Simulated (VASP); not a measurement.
A hop in Cu (fcc): Cu adatom between hollow sites of the close-packed face, in a supercell of 28 atoms. Nudged elastic band with 3 images between relaxed ends, without a climbing image, so the barrier is a lower bound. Level of theory: PBE GGA, VASP's PBE PAW potentials (set 64) (plane waves; VASP). Numerical set-up: PREC = Normal, LREAL = Auto, ISYM = 0, 400 eV cut-off, 2×2×1 Monkhorst-Pack mesh, first-order Methfessel-Paxton smearing of 0.10 eV, potentials Cu.

The cell holds a wide vacuum, so values per volume refer to the whole cell.

First end (POSCAR):

```
Cu28
1.0
     7.703582    0.000000    0.000000
     3.851791    6.671497    0.000000
     0.000000    0.000000   20.373341
Cu
28
Direct
     0.111130    0.111130    0.450027
     0.444263    0.110212    0.448745
     0.778661    0.110286    0.448745
     0.110212    0.444263    0.448745
     0.444440    0.444440    0.446699
     0.778750    0.444458    0.448747
     0.110286    0.778660    0.448745
     0.444458    0.778750    0.448747
     0.777732    0.777732    0.450664
     0.887627    0.222956    0.551053
     0.222946    0.222946    0.551060
     0.555545    0.222178    0.549734
     0.888830    0.555663    0.552256
     0.222179    0.555545    0.549734
     0.555613    0.555613    0.549761
     0.888769    0.888769    0.552246
     0.222956    0.887627    0.551053
     0.555663    0.888830    0.552256
     0.000053    0.000053    0.652825
     0.333483    0.000043    0.652877
     0.666322    0.000543    0.654722
     0.000043    0.333482    0.652877
     0.331556    0.331556    0.652844
     0.670341    0.331352    0.652847
     0.000543    0.666322    0.654722
     0.331352    0.670341    0.652847
     0.666290    0.666289    0.654718
     0.444402    0.444405    0.744194
```

Last end:

```
Cu28
1.0
     7.703582    0.000000    0.000000
     3.851791    6.671497    0.000000
     0.000000    0.000000   20.373341
Cu
28
Direct
     0.111748    0.111748    0.449567
     0.443151    0.111752    0.449587
     0.777894    0.110756    0.449734
     0.111752    0.443151    0.449587
     0.443395    0.443395    0.447204
     0.779864    0.443431    0.447201
     0.110756    0.777894    0.449734
     0.443431    0.779864    0.447201
     0.777926    0.777926    0.449722
     0.888119    0.223542    0.551056
     0.222305    0.222305    0.553291
     0.554950    0.223558    0.551077
     0.888105    0.554978    0.551039
     0.223558    0.554950    0.551077
     0.555555    0.555555    0.547811
     0.888790    0.888790    0.551539
     0.223542    0.888119    0.551056
     0.554978    0.888105    0.551039
     0.000266    0.000266    0.652475
     0.333732   -0.000610    0.654852
     0.665863    0.000288    0.652543
    -0.000610    0.333732    0.654852
     0.333801    0.333801    0.654881
     0.668195    0.330548    0.653034
     0.000288    0.665863    0.652543
     0.330548    0.668195    0.653034
     0.668031    0.668031    0.653001
     0.555623    0.555623    0.744753
```

### Question
Predict the energy profile and the barrier.

### Answer

```tsv
image	path length (Å)	E − E(first end) (eV)
0	0.00	0.000
1	0.39	0.019
2	0.79	0.041
3	1.18	0.022
4	1.57	0.004
```
The highest image is number 2 (counting the first end as 0), 0.79 Å along the path. The barrier is 0.04 eV forward and 0.04 eV back; the ends differ by 0.00 eV.

The cell is a thin slab with vacuum, built from Cu (fcc): Cu adatom between hollow sites of the close-packed face.
